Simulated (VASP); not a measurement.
Computed with PBE GGA, VASP's PBE PAW potentials (set 64) (plane waves; VASP).

Gaps are without spin-orbit coupling.

```yaml
volume_per_atom: 27.25 Å³/atom
band gap (over mesh and band path): 4.09 eV
smallest direct gap (over mesh and band path): 4.09 eV
```

Task: Which relaxed crystal gives these values?
A) BaF2, Fm-3m (225)
B) ZrO2, P2_1/c (14)
C) CsCl, Pm-3m (221)
D) NaBr, Fm-3m (225)

Result: D, NaBr, Fm-3m (225)
